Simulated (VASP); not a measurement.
# KBr: screened Coulomb integrals of an active space by constrained RPA

KBr, molecule in box, 2 atoms in the cell.

| Functional | Screened U within a state, mean (eV) | Screened U' between states, mean (eV) | Screened J (eV) | Bare U within a state, mean (eV) | Bare U' between states, mean (eV) | Time (s) |
|---|---|---|---|---|---|---|
| LDA | 6.09 | 3.88 | 0.04 | 9.49 | 5.67 | 57 |
| PBE | 6.01 | 3.74 | 0.04 | 9.50 | 5.61 | 51 |
| r2SCAN | 6.62 | 4.20 | 0.04 | 9.51 | 5.62 | 94 |
| PBE0 | 7.05 | 4.52 | 0.03 | 9.51 | 5.56 | 55 |
| HSE06 | 6.71 | 4.24 | 0.03 | 9.52 | 5.57 | 74 |

Limits: the periodic box is only 5.86 Å wide at its narrowest and no larger one was tried.

## Input of the first row

INCAR.step1:
```
SYSTEM = KBr
ENCUT = 350
PREC = Accurate
ISMEAR = -1
SIGMA = 0.02
LASPH = .TRUE.
EDIFF = 1E-7
GGA = CA
ALGO = Normal
NELM = 150
LWAVE = .TRUE.
LCHARG = .FALSE.
```

INCAR.step2, as INCAR.step1 but for:
```
- ALGO = Normal
- NELM = 150
+ ALGO = Exact
+ NELM = 1
+ NBANDS = 128
+ LOPTICS = .TRUE.
```

INCAR.step3:
```
SYSTEM = KBr
ENCUT = 350
PREC = Accurate
ISMEAR = -1
SIGMA = 0.02
LASPH = .TRUE.
GGA = CA
ALGO = CRPA
NBANDS = 128
ENCUTGW = 90
PRECFOCK = Fast
LOCALIZED_BASIS = BLOCH
LWAVE = .FALSE.
LCHARG = .FALSE.
NCRPA_BANDS = 8 9
NTARGET_STATES = 8 9
```

KPOINTS:
```
k-points
0
Gamma
  1 1 1
```

POSCAR:
```
KBr
1.0
    7.4200000000      0.0000000000      0.0000000000
    0.0000000000      5.8600000000      0.0000000000
    0.0000000000      0.0000000000      6.2200000000
K Br
1 1
Direct
    0.6633760100      0.4266894200      0.5982877800
    0.3366239900      0.5733105800      0.4017122200
```

Commands (each step's output is kept before the next begins):
```
cat potpaw_LDA.64/K_sv_GW/POTCAR potpaw_LDA.64/Br_GW/POTCAR > POTCAR
cp INCAR.step1 INCAR
mpirun -np 4 vasp_std > vasp.out
cp INCAR.step2 INCAR
mpirun -np 4 vasp_std > vasp.out
cp INCAR.step3 INCAR
mpirun -np 4 vasp_std > vasp.out
```

Changes of the last row against the first:
```
(all steps)
- GGA = CA
+ GGA = PE
+ LHFCALC = True
+ HFSCREEN = 0.2
- cat potpaw_LDA.64/K_sv_GW/POTCAR potpaw_LDA.64/Br_GW/POTCAR > POTCAR
+ cat potpaw_PBE.64/K_sv_GW/POTCAR potpaw_PBE.64/Br_GW/POTCAR > POTCAR
```

VASP 6.6.1 took 57 s on 4 cores (Intel Xeon Platinum 8488C (Sapphire Rapids)), a shared host.
